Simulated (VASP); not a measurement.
These are PBE GGA, VASP's PBE PAW potentials (set 64) (plane waves; VASP 6.6.1) values and carry that method's errors.

VASP input:

POSCAR:
```
ZnO
10.2525840
  0.3054606527   0.0000000000   0.0000000000
 -0.1527303751   0.2645367256   0.0000000000
  0.0000000000   0.0000000000   1.0000000000
Zn O
4 4
Direct
  0.0000000000   0.0000000000   0.0000000000
  0.0000000000   0.0000000000   0.5000000000
  0.6666670000   0.3333330000   0.7501800000
  0.3333330000   0.6666670000   0.2501800000
  0.0000000000   0.0000000000   0.8121600000
  0.0000000000   0.0000000000   0.3121600000
  0.6666670000   0.3333330000   0.5632900000
  0.3333330000   0.6666670000   0.0632900000
```

INCAR:
```
SYSTEM = ZnO
PREC = Accurate
ENCUT = 200
EDIFF = 1E-6
NELM = 100
ALGO = Normal
LREAL = .FALSE.
LASPH = .TRUE.
ISMEAR = 0
SIGMA = 0.1
GGA = PE
LMAXMIX = 4
LWAVE = .FALSE.
LCHARG = .FALSE.
ISIF = 2
```

KPOINTS:
```
Automatic mesh
0
Gamma
8 8 8
0.5 0.5 0.5
```

POTCAR, in this order: Zn O (PBE.64 set). Program: vasp_std.

This cut-off is far too low for the O potential: the energy is not converged, and the pressure is mostly Pulay error, not the crystal's own pressure. Such an error pulls relaxed volumes low.

Problem. What does the run give for the energy per atom (σ→0), pressure?

Solution. 
```
Item                            Value
---------------------  --------------
energy per atom (σ→0)  -4.217 eV/atom
pressure                  -185.70 GPa
```

### OSZICAR
```
...
DAV:   8    -0.337332296880E+02    0.35124E-01   -0.51563E-01  8249   0.107E+01    0.546E-01
DAV:   9    -0.337349561700E+02   -0.17265E-02   -0.67552E-02  7399   0.294E+00    0.123E-01
DAV:  10    -0.337356093433E+02   -0.65317E-03   -0.69482E-03  7567   0.102E+00    0.901E-02
DAV:  11    -0.337358410469E+02   -0.23170E-03   -0.73217E-04  7323   0.327E-01    0.242E-02
DAV:  12    -0.337358506504E+02   -0.96035E-05   -0.11251E-04  8242   0.116E-01    0.562E-03
DAV:  13    -0.337358535777E+02   -0.29272E-05   -0.16736E-05  7263   0.307E-02    0.533E-03
DAV:  14    -0.337358527942E+02    0.78349E-06   -0.27647E-06  5737   0.206E-02
   1 F= -.33735853E+02 E0= -.33735853E+02  d E =-.575789E-11
```

The structure was generated: ZnO was put into an ordered model structure, which need not be its known phase. The cell was not relaxed at this level. The run is one of a series of settings (ENCUT = 200, KPOINTS 8×8×8 Γ-centred mesh shifted by (0.5, 0.5, 0.5) against the base run), some of them coarse on purpose.
